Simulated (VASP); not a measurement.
Level of theory: LDA (Ceperley-Alder, Perdew-Zunger), VASP's LDA PAW potentials (set 64) (plane waves; VASP).

The input files of a VASP run:

**INCAR**
```
SYSTEM = InAs
PREC = Accurate; ENCUT = 500; LREAL = .FALSE.
LASPH = .TRUE.
EDIFF = 1E-6; NELM = 100; ALGO = Normal
LMAXMIX = 4
ISMEAR = 1; SIGMA = 0.1
IBRION = 2; NSW = 30; ISIF = 3
EDIFFG = -0.01
LWAVE = .FALSE.; LCHARG = .FALSE.
LATTICE_CONSTRAINTS = .FALSE. .FALSE. .TRUE.
```

KPOINTS:
```
Automatic mesh
0
Gamma
5 7 7
0 0 0
```

### POSCAR
```
InAs
1
    6.1974562923     0.0000000000     0.0000000000
    0.0000000000     4.3979092813     0.0000000000
    0.0000000000     0.0000000000     4.1877914860
In As
2 2
Direct
  0.9963146450   0.0000000000   0.0000000000
  0.4963146450   0.5000000000   0.5000000000
  0.2536853550   0.0000000000   0.5000000000
  0.7536853550   0.5000000000   0.0000000000
```

POTCAR, in this order: In_d As (LDA.64 set). Program: vasp_std.

Output

### OSZICAR
```
       N       E                     dE             d eps       ncg     rms          rms(c)
DAV:   1     0.293698302732E+03    0.29370E+03   -0.16194E+04  2112   0.173E+03
DAV:   2     0.116266262483E+02   -0.28207E+03   -0.27701E+03  2160   0.410E+02
DAV:   3    -0.174051359051E+02   -0.29032E+02   -0.28619E+02  2632   0.147E+02
DAV:   4    -0.185347534447E+02   -0.11296E+01   -0.11279E+01  2450   0.322E+01
DAV:   5    -0.185938793209E+02   -0.59126E-01   -0.59121E-01  3258   0.655E+00    0.635E+00
DAV:   6    -0.180621487136E+02    0.53173E+00   -0.10639E+00  2916   0.146E+01    0.342E+00
DAV:   7    -0.179968133497E+02    0.65335E-01   -0.41287E-01  3276   0.430E+00    0.850E-01
DAV:   8    -0.179890655500E+02    0.77478E-02   -0.44382E-02  3216   0.267E+00    0.406E-01
DAV:   9    -0.179884400579E+02    0.62549E-03   -0.34588E-03  3288   0.829E-01    0.173E-01
DAV:  10    -0.179884741762E+02   -0.34118E-04   -0.33532E-04  3190   0.161E-01    0.818E-02
DAV:  11    -0.179884730035E+02    0.11727E-05   -0.19525E-04  2886   0.204E-01    0.507E-02
DAV:  12    -0.179884679861E+02    0.50174E-05   -0.18967E-05  2284   0.411E-02    0.138E-02
DAV:  13    -0.179884679182E+02    0.67845E-07   -0.29756E-06  1986   0.101E-02
   1 F= -.17988468E+02 E0= -.17988401E+02  d E =-.179885E+02
       N       E                     dE             d eps       ncg     rms          rms(c)
DAV:   1    -0.179886180606E+02   -0.15007E-03   -0.45908E-03  2496   0.958E-01    0.713E-02
DAV:   2    -0.179885111390E+02    0.10692E-03   -0.35510E-04  2606   0.327E-01    0.307E-02
DAV:   3    -0.179884836094E+02    0.27530E-04   -0.80213E-05  2774   0.149E-01    0.100E-02
DAV:   4    -0.179884827849E+02    0.82455E-06   -0.11427E-05  2546   0.338E-02    0.616E-03
DAV:   5    -0.179884825261E+02    0.25875E-06   -0.37859E-07  1254   0.112E-02
   2 F= -.17988483E+02 E0= -.17988415E+02  d E =-.146079E-04
```

File OUTCAR:
```
------------------------ aborting loop because EDIFF is reached ----------------------------------------
  FORCE on cell =-STRESS in cart. coord.  units (eV):
  Direction    XX          YY          ZZ          XY          YZ          ZX
  --------------------------------------------------------------------------------------
  Total       -1.9609269     -2.6118756     -0.0045191      0.0000000      0.0000000      0.0000000
  in kB      -27.5401016    -36.6823054     -0.0634682      0.0000000      0.0000000      0.0000000
  external PRESSURE =     -21.4286251 kB  Pullay stress =       0.0000000 kB
  volume of cell :      114.08
      direct lattice vectors                 reciprocal lattice vectors
     6.197456292  0.000000000  0.000000000     0.161356523  0.000000000  0.000000000
     0.000000000  4.397909281  0.000000000     0.000000000  0.227380770  0.000000000
     0.000000000  0.000000000  4.185493856     0.000000000  0.000000000  0.238920432
  FREE ENERGIE OF THE ION-ELECTRON SYSTEM (eV)
  ---------------------------------------------------
  free  energy   TOTEN  =       -17.9884825261 eV

  energy  without entropy=      -17.9882812454  energy(sigma->0) =      -17.98841543

 reached required accuracy - stopping structural energy minimisation
```
(Selected blocks of OUTCAR.)

**CONTCAR**
```
InAs
   1.00000000000000
     6.1974562923000001    0.0000000000000000    0.0000000000000000
     0.0000000000000000    4.3979092812999996    0.0000000000000000
     0.0000000000000000    0.0000000000000000    4.1854938556617087
  In              As
     2     2
Direct
     0.9962815966350245    1.0000000000000000    0.0000000000000000
     0.4962815966350245    0.5000000000000000    0.5000000000000000
     0.2537184033649755    1.0000000000000000    0.5000000000000000
     0.7537184033649755    0.5000000000000000    1.0000000000000000
```

The compound is InAs in the zinc blende structure. This cell is a film held at an in-plane strain of +3 % and +3 %. Symmetry was kept, so distortions that lower it aren't found.
